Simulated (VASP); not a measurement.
# LaSb (P6_3/mmc) in VASP: notebook

LaSb is run at these levels: PBEsol; tasks: relaxation of shape and atoms at fixed volume.

Program: VASP 6.6.1. These are calculated values, not measurements. Logs are shortened: lines on timing, memory, paths and dates and some standing lists are left out, and cuts for length are marked.

## (1) The cell of the first run

It takes space group P6_3/mmc (No. 194, hexagonal). Conventional cell: a = 5.441 Å, b = 5.441 Å, c = 6.357 Å, α = 90.00°, β = 90.00°, γ = 120.00°. La (site symmetry -6m2) has 5 Sb at 3.14 to 3.18 Å within 4.1 Å. Sb (site symmetry -6m2) has 5 La at 3.14 to 3.18 Å within 4.1 Å.

## (2) Relaxation of shape and atoms at fixed volume, PBEsol (40.74 Å³/atom)

Input file INCAR:

```
ALGO = Normal ; EDIFF = 1E-6
EDIFFG = -0.01 ; ENCUT = 600
GGA = PS ; IBRION = 2
ISIF = 4 ; ISMEAR = 0
LASPH = True ; LCHARG = False
LREAL = False ; LWAVE = False
NELM = 80 ; NSW = 60
PREC = Accurate ; SIGMA = 0.05
```

Input file KPOINTS:

```
k-points
0
Gamma
  8 8 4
```

Input file POSCAR:

```
LaSb
1.0
    5.4406626957      0.0000000000      0.0000000000
   -2.7203313478      4.7117521079      0.0000000000
    0.0000000000      0.0000000000      6.3572782997
La Sb
2 2
Direct
    0.6666666667      0.3333333333      0.0626000000
    0.3333333333      0.6666666667      0.5626000000
    0.6666666667      0.3333333333      0.5626000000
    0.3333333333      0.6666666667      0.0626000000
```

Potentials or basis: VASP PAW PBE potentials, release 64 (La, Sb).

Command:

```console
$ cat potpaw_PBE.64/La/POTCAR potpaw_PBE.64/Sb/POTCAR > POTCAR
$ mpirun -np 1 vasp_std > vasp.out
```

OUTCAR:

```text
EDIFF = 1E-6
   EDIFFG = -0.01
   ENCUT = 600
   GGA = PS
   IBRION = 2
   ISIF = 4
   ISMEAR = 0
   LASPH = True
   LREAL = False
   NELM = 80
   NSW = 60
   PREC = Accurate

 ion  position               nearest neighbor table
   1  0.667  0.333  0.063-   4 3.14   4 3.14   4 3.14   3 3.18   3 3.18
   2  0.333  0.667  0.563-   3 3.14   3 3.14   3 3.14   4 3.18   4 3.18
   3  0.667  0.333  0.563-   2 3.14   2 3.14   2 3.14   1 3.18   1 3.18
   4  0.333  0.667  0.063-   1 3.14   1 3.14   1 3.14   2 3.18   2 3.18

  LATTYP: Found a hexagonal cell.
 ALAT       =     5.4406626957
 C/A-ratio  =     1.1684749920

  Lattice vectors:

 A1 = (   5.4406626957,   0.0000000000,   0.0000000000)
 A2 = (  -2.7203313478,   4.7117521079,   0.0000000000)
 A3 = (   0.0000000000,   0.0000000000,   6.3572782997)

Analysis of symmetry for initial positions (statically):
=====================================================================
 Subroutine PRICEL returns:
 Original cell was already a primitive cell.

 Routine SETGRP: Setting up the symmetry group for a
 hexagonal supercell.

 Subroutine GETGRP returns: Found 24 space group operations
 (whereof  6 operations were pure point group operations)
 out of a pool of 24 trial point group operations.

The static configuration has the point symmetry C_3v.
 The point group associated with its full space group is D_6h.

Analysis of symmetry for dynamics (positions and initial velocities):
=====================================================================
 Subroutine PRICEL returns:
 Original cell was already a primitive cell.

 Routine SETGRP: Setting up the symmetry group for a
 hexagonal supercell.

 Subroutine GETGRP returns: Found 24 space group operations
 (whereof  6 operations were pure point group operations)
 out of a pool of 24 trial point group operations.

The dynamic configuration has the point symmetry C_3v.
 The point group associated with its full space group is D_6h.

 Subroutine INISYM returns: Found 24 space group operations
 (whereof  6 operations are pure point group operations),
 and found     1 'primitive' translations

----------------------------------------------------------------------------------------

                                     Primitive cell

  volume of cell :     162.9692

  direct lattice vectors                    reciprocal lattice vectors
     5.440662696  0.000000000  0.000000000     0.183801139  0.106117637  0.000000000
    -2.720331348  4.711752108  0.000000000     0.000000000  0.212235274  0.000000000
     0.000000000  0.000000000  6.357278300     0.000000000  0.000000000  0.157300019

  length of vectors
     5.440662696  5.440662696  6.357278300     0.212235274  0.212235274  0.157300019

  position of ions in fractional coordinates (direct lattice)
     0.666666667  0.333333333  0.062600000
     0.333333333  0.666666667  0.562600000
     0.666666667  0.333333333  0.562600000
     0.333333333  0.666666667  0.062600000

  ion indices of the primitive-cell ions
   primitive index   ion index
                 1           1
                 2           2
                 3           3
                 4           4

----------------------------------------------------------------------------------------

 KPOINTS: k-points

Automatic generation of k-mesh.
 Grid dimensions read from file:
 generate k-points for:    8    8    4

 Generating k-lattice:

  Cartesian coordinates                     Fractional coordinates (reciprocal lattice)
[... 59 lines left out ...]
   NELM   =     80;   NELMIN=  2; NELMDL= -5     # of ELM steps
   EDIFF  = 0.1E-05   stopping-criterion for ELM
   LREAL  =      F    real-space projection
   EDIFFG = -.1E-01   stopping-criterion for IOM
   NSW    =     60    number of steps for IOM
   IBRION =      2    ionic relax: 0-MD 1-quasi-New 2-CG
   NFREE  =      1    steps in history (QN), initial steepest desc. (CG)
   ISIF   =      4    stress and relaxation
   ISYM   =      2    0-nonsym 1-usesym 2-fastsym
   POTIM  = 0.5000    time-step for ionic-motion
   TEBEG  =    0.0;   TEEND  =   0.0 temperature during run
   PSTRESS=    0.0 pullay stress
   NELECT =      32.0000    total number of electrons
   NUPDOWN=      -1.0000    fix difference up-down
   EMIN   =  10.00;   EMAX   =-10.00  energy-range for DOS
   EFERMI =   0.00;   METHOD = LEGACY
   ISMEAR =     0;   SIGMA  =   0.05  broadening in eV -4-tet -1-fermi 0-gaus
   EFERMI_NEDOS =   21; number of points for ismear=-14 and -15
   IALGO  =     38    algorithm
   IMIX   =      4    mixing-type and parameters
     AMIX     =   0.40;   BMIX     =  1.00
     AMIX_MAG =   1.60;   BMIX_MAG =  1.00
  volume/ion in A,a.u.               =      40.74       274.94
  Fermi-wavevector in a.u.,A,eV,Ry     =   0.951531  1.798133 12.318871  0.905412
  Thomas-Fermi vector in A             =   2.080010
   LORBIT       =      0    0 simple, 1 ext, 2 COOP (PROOUT), +10 PAW based schemes
   GGA     = PS    functional components
   LHFCALC =     F    Hartree Fock is set to
   AEXX    =    0.0000 exact exchange contribution
   IVDW    =     0    specifies the selected vdW correction
   LEPSILON=     F    determine dielectric tensor
   LRPA    =     F    only Hartree local field effects (RPA)
 conjugate gradient relaxation of ions
 non-spin polarized calculation
 Gauss-broadening in eV      SIGMA  =   0.05
  energy-cutoff  :      600.00
  volume of cell :      162.97
 maximum number of plane-waves:      5472
 NGX is ok and might be reduce to    48
   NGX = 21   NGY = 21   NGZ = 25

--------------------------------------- Ionic step        1  -------------------------------------------

 number of electron      31.9999999 magnetization

 Free energy of the ion-electron system (eV)
  ---------------------------------------------------
  ext. energy  EPLUGINS =         0.00000000
  ---------------------------------------------------
  free energy    TOTEN  =       -23.59291714 eV

  energy without entropy =      -23.59201762  energy(sigma->0) =      -23.59246738

------------------------ aborting loop because EDIFF is reached ----------------------------------------

  FORCE on cell =-STRESS in cart. coord.  units (eV):
  Direction    XX          YY          ZZ          XY          YZ          ZX
  --------------------------------------------------------------------------------------
  -------------------------------------------------------------------------------------
  Total        0.9801209      0.9801209      1.0910501      0.0000000     -0.0000000      0.0000000
  in kB        9.6357329      9.6357329     10.7262970      0.0000000     -0.0000000      0.0000000
  external PRESSURE =       9.9992543 kB  Pullay stress =       0.0000000 kB

 VOLUME and BASIS-vectors are now :
 -----------------------------------------------------------------------------
  energy-cutoff  :      600.00
  volume of cell :      162.97
      direct lattice vectors                 reciprocal lattice vectors
     5.440662696  0.000000000  0.000000000     0.183801139  0.106117637  0.000000000
    -2.720331348  4.711752108  0.000000000     0.000000000  0.212235274  0.000000000
     0.000000000  0.000000000  6.357278300     0.000000000  0.000000000  0.157300019

 POSITION                                       TOTAL-FORCE (eV/Angst)
 -----------------------------------------------------------------------------------
      2.72033      1.57058      0.39797         0.000000     -0.000000     -0.000000
     -0.00000      3.14117      3.57660        -0.000000      0.000000     -0.000000
      2.72033      1.57058      3.57660        -0.000000     -0.000000      0.000000
     -0.00000      3.14117      0.39797        -0.000000     -0.000000     -0.000000
 -----------------------------------------------------------------------------------
    total drift:                                0.000000     -0.000000     -0.000062

  FREE ENERGIE OF THE ION-ELECTRON SYSTEM (eV)
  ---------------------------------------------------
  free  energy   TOTEN  =       -23.5929171410 eV

  energy  without entropy=      -23.5920176176  energy(sigma->0) =      -23.59246738

--------------------------------------- Ionic step        2  -------------------------------------------

 number of electron      31.9999999 magnetization

 Free energy of the ion-electron system (eV)
  ---------------------------------------------------
  ext. energy  EPLUGINS =         0.00000000
  ---------------------------------------------------
  free energy    TOTEN  =       -23.59294572 eV

  energy without entropy =      -23.59207537  energy(sigma->0) =      -23.59251054

 E-fermi :   5.0003     XC(G=0):  -8.5427

 val. band max:        4.9571056380   @ k =   0.1250   0.0000   0.0000
 cond. band min:       5.0210961177   @ k =   0.3750   0.2500   0.0000
 fundamental gap:      0.0639904797
 Fermi energy:         5.0002510248

 k-point     1 :       0.0000    0.0000    0.0000
  band No.  band energies     occupation
      1     -27.6927      2.00000
      2     -27.6646      2.00000
      3     -11.5406      2.00000
      4     -11.4729      2.00000
      5     -11.4729      2.00000
      6     -11.3748      2.00000
[... 541 lines left out ...]
     19       6.8078      0.00000
     20       6.8081      0.00000

 [... further k-points ...]
[... 5 lines left out ...]
  --------------------------------------------------------------------------------------
  -------------------------------------------------------------------------------------
  Total        1.0266170      1.0266170      0.9673964      0.0000000     -0.0000000      0.0000000
  in kB       10.0928447     10.0928447      9.5106369      0.0000000     -0.0000000      0.0000000
  external PRESSURE =       9.8987754 kB  Pullay stress =       0.0000000 kB

 VOLUME and BASIS-vectors are now :
 -----------------------------------------------------------------------------
  energy-cutoff  :      600.00
  volume of cell :      162.97
      direct lattice vectors                 reciprocal lattice vectors
     5.438237458  0.000000000  0.000000000     0.183883107  0.106164961  0.000000000
    -2.719118729  4.709651791 -0.000000000    -0.000000000  0.212329923  0.000000000
     0.000000000 -0.000000000  6.362949750    -0.000000000  0.000000000  0.157159814

 POSITION                                       TOTAL-FORCE (eV/Angst)
 -----------------------------------------------------------------------------------
      2.71912      1.56988      0.39832         0.000000      0.000000      0.000000
     -0.00000      3.13977      3.57980        -0.000000     -0.000000     -0.000000
      2.71912      1.56988      3.57980         0.000000      0.000000     -0.000000
     -0.00000      3.13977      0.39832        -0.000000      0.000000     -0.000000
 -----------------------------------------------------------------------------------
    total drift:                                0.000000     -0.000000     -0.000062

  FREE ENERGIE OF THE ION-ELECTRON SYSTEM (eV)
  ---------------------------------------------------
  free  energy   TOTEN  =       -23.5929457159 eV

  energy  without entropy=      -23.5920753697  energy(sigma->0) =      -23.59251054

 reached required accuracy - stopping structural energy minimisation
```

Wall time 2.6 min (1 thread of Intel Xeon 6975P-C (Granite Rapids), shared host); peak memory 0.44 GiB.

What came out:

```yaml
Free_energy: -23.5929 eV
Energy_gained_by_relaxing: 0.0 meV/atom
Ionic_steps: 2
Pressure_after_relaxing: 1.0 GPa
Band_gap_on_the_k_mesh: zero (bands 16 and 17 overlap by 0.20 eV)
```

Final structure:
```
CELL_PARAMETERS angstrom
5.43824 0.00000 0.00000
-2.71912 4.70965 0.00000
0.00000 0.00000 6.36295
ATOMIC_POSITIONS crystal
La 0.66667 0.33333 0.06260
La 0.33333 0.66667 0.56260
Sb 0.66667 0.33333 0.56260
Sb 0.33333 0.66667 0.06260
```

Caveat: semilocal functionals underestimate gaps, and a narrow one can read as zero; the PAW data sets were made with another functional, which shifts forces and pressure a little; spin-orbit coupling is left out, which moves the levels of the heavy elements.

(Part 1 of 2 ends here.)

The gap in the log of VASP goes by the Fermi energy; the results here count the filled bands.